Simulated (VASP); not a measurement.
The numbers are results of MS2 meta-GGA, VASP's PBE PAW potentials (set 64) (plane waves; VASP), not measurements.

VASP ran on this input.

**KPOINTS_OPT**
```
k-points along high-symmetry lines
6
Line-mode
Reciprocal
  0.000000   0.000000   0.000000 ! GAMMA
 -0.000000   0.500000   0.000000 ! M

 -0.000000   0.500000   0.000000 ! M
 -0.333333   0.666667   0.000000 ! K

 -0.333333   0.666667   0.000000 ! K
  0.000000   0.000000   0.000000 ! GAMMA

  0.000000   0.000000   0.000000 ! GAMMA
  0.000000   0.000000   0.500000 ! A

  0.000000   0.000000   0.500000 ! A
 -0.000000   0.500000   0.500000 ! L

 -0.000000   0.500000   0.500000 ! L
 -0.333333   0.666667   0.500000 ! H

 -0.333333   0.666667   0.500000 ! H
  0.000000   0.000000   0.500000 ! A

 -0.000000   0.500000   0.500000 ! L
 -0.000000   0.500000   0.000000 ! M

 -0.333333   0.666667   0.500000 ! H
 -0.333333   0.666667   0.000000 ! K
```

File KPOINTS:
```
Automatic mesh
0
Gamma
10 10 6
0 0 0
```

**INCAR**
```
METAGGA=MS2
LORBIT=11   ! lm-projected
LCHARG=F
LWAVE=F
ISPIN=2   ! spin-polarised
LREAL=F
LMAXMIX=4   ! l cut-off of mixed one-centre charges
ISMEAR=-5   ! tetrahedra, Bloechl
NELM=100
ISIF=2
LASPH=T
EDIFF=1E-7   ! SCF stop (eV)
MAGMOM=2*3.5 2*-0.1
LMIXTAU=T
ALGO=Normal
ENCUT=520   ! plane-wave cut-off (eV)
PREC=Accurate
LEFG=T
NEDOS=601   ! DOS grid
SYSTEM=MnSb
```

**POSCAR**
```
MnSb
4.0690450
  0.5000000019  -0.8660254264   0.0000000000
  0.5000000019   0.8660254264   0.0000000000
  0.0000000000   0.0000000000   1.3647998586
Mn Sb
2 2
Cart
  0.0000000000   0.0000000000   0.6823999293
  0.0000000000   0.0000000000   0.0000000000
  0.5000000019   0.2886757195   0.3411999646
  0.5000000019  -0.2886757195   1.0235998939
```

POTCAR, in this order: Mn_pv Sb (PBE.64 set). Program: vasp_std.

Question: What will the output report for the number of irreducible k-points (NKPTS), largest plane-wave count, number of space-group operations, FFT grid (NGX, NGY, NGZ)?

Answer: 
```
Property                                      Result
--------------------------------------  ------------
number of irreducible k-points (NKPTS)            56
largest plane-wave count                        2164
number of space-group operations                  24
FFT grid (NGX, NGY, NGZ)                30 × 30 × 42
```

The compound is MnSb in the NiAs type structure. It was relaxed first, which changed the volume by -7 %.
